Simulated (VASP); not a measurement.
These are LDA (Ceperley-Alder, Perdew-Zunger), VASP's LDA PAW potentials (set 64) (plane waves; VASP 6.6.1) values and carry that method's errors.

VASP input:

File KPOINTS:
```
kpoints
0
G
 6 6 6
0.5 0.5 0.5
```

### POSCAR
```
CsSnBr3
1
    5.8816350000     0.0000000000     0.0000000000
    0.0000000000     5.8816350000     0.0000000000
    0.0000000000     0.0000000000     5.8816350000
Cs Sn Br
1 1 3
Direct
  0.0000000000   0.0000000000   0.0000000000
  0.5000000000   0.5000000000   0.5000000000
  0.5000000000   0.0000000000   0.5000000000
  0.0000000000   0.5000000000   0.5000000000
  0.5000000000   0.5000000000   0.0000000000
```

**INCAR**
```
# general
SYSTEM  = CsSnBr3
PREC    = Accurate
ENCUT   = 300
LREAL   = .False.
LASPH   = .True.

# electronic loop
EDIFF   = 1E-6
NELM    = 100
ALGO    = Normal
LMAXMIX = 4

# smearing
ISMEAR  = 0
SIGMA   = 0.05

# ions
ISIF    = 2

# output
LWAVE   = .False.
LCHARG  = .False.
```

POTCAR, in this order: Cs_sv Sn_d Br (LDA.64 set). Program: vasp_std.

At this cut-off the stress carries a Pulay error, which pulls relaxed volumes low.

Problem. What does the run give for the energy per atom (σ→0), pressure?

Solution. 
```
Property                        Value
---------------------  --------------
energy per atom (σ→0)  -3.545 eV/atom
pressure                    -2.38 GPa
```

### OSZICAR
```
...
DAV:   7    -0.177276237443E+02    0.54532E-01   -0.32663E-01   686   0.253E+00    0.100E+00
DAV:   8    -0.177248452646E+02    0.27785E-02   -0.39844E-02   650   0.134E+00    0.157E-01
DAV:   9    -0.177241896569E+02    0.65561E-03   -0.45712E-03   728   0.424E-01    0.739E-02
DAV:  10    -0.177241963534E+02   -0.66965E-05   -0.39153E-04   580   0.105E-01    0.357E-02
DAV:  11    -0.177241905050E+02    0.58484E-05   -0.73854E-05   760   0.523E-02    0.704E-03
DAV:  12    -0.177241896690E+02    0.83603E-06   -0.11071E-05   686   0.244E-02    0.472E-03
DAV:  13    -0.177241896561E+02    0.12852E-07   -0.44397E-07   338   0.415E-03
   1 F= -.17724190E+02 E0= -.17724190E+02  d E =-.635001E-13
```

The structure comes from a computed database's CsSnBr3 entry; how it stands against other phases isn't given here. The cell was not relaxed at this level.
